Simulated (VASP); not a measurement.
These are TPSS meta-GGA, VASP's PBE PAW potentials (set 64) (plane waves; VASP) values and carry that method's errors.

The input files of a VASP run:

**POSCAR**
```
ZrS2
1
    1.8426981157    -3.1916467819     0.0000000000
    1.8426981157     3.1916467819    -0.0000000000
    0.0000000000    -0.0000000000     7.0565172899
Zr S
1 2
Direct
  1.0000000000   0.0000000000   0.0000000000
  0.3333330000   0.6666670000   0.2049990788
  0.6666670000   0.3333330000   0.7950009212
```

File KPOINTS:
```
Automatic mesh
0
Gamma
6 6 3
0 0 0
```

### INCAR
```
ISIF=3   ! ions, shape and volume
ENCUT=520   ! plane-wave cut-off (eV)
LASPH=.TRUE.
LMAXMIX=4   ! l cut-off of mixed one-centre charges
LCHARG=.FALSE.
EDIFFG=-0.02   ! ionic stop
PREC=Accurate
EDIFF=1E-6   ! SCF stop (eV)
NSW=60   ! most ionic steps
LMIXTAU=.TRUE.
IBRION=2   ! conjugate gradients
ISMEAR=0   ! Gaussian
LWAVE=.FALSE.
SYSTEM=ZrS2
LREAL=.FALSE.
ALGO=Normal   ! blocked Davidson
SIGMA=0.05   ! width (eV)
NELM=100
METAGGA=TPSS
```

POTCAR, in this order: Zr_sv S (PBE.64 set). Program: vasp_std.

Without a dispersion term in the relaxation, distances and binding between the weakly bound layers, chains or molecules are unreliable, and so is what depends on them.

**Question.** Estimate the energy per atom (σ→0).

**Answer.** 
```
Property                         Value
---------------------  ---------------
energy per atom (σ→0)  -13.511 eV/atom
```

File OSZICAR:
```
...
DAV:   2    -0.405332908367E+02    0.39278E-03   -0.13491E-03   616   0.252E-01    0.634E-02
DAV:   3    -0.405332601739E+02    0.30663E-04   -0.17297E-04   704   0.989E-02    0.292E-02
DAV:   4    -0.405332407624E+02    0.19412E-04   -0.54154E-05   832   0.547E-02    0.112E-02
DAV:   5    -0.405332398733E+02    0.88908E-06   -0.16163E-05   608   0.409E-02    0.594E-03
DAV:   6    -0.405332466485E+02   -0.67751E-05   -0.11754E-05   624   0.336E-02    0.286E-03
DAV:   7    -0.405332504589E+02   -0.38105E-05   -0.14974E-06   424   0.130E-02    0.128E-03
DAV:   8    -0.405332506754E+02   -0.21649E-06   -0.73656E-07   328   0.813E-03
   4 F= -.40533251E+02 E0= -.40533251E+02  d E =-.110467E-03
```

The compound is ZrS2 in the 1T layered structure. This run relaxes it. Symmetry was kept, so distortions that lower it aren't found. The start is the result of an earlier pass.
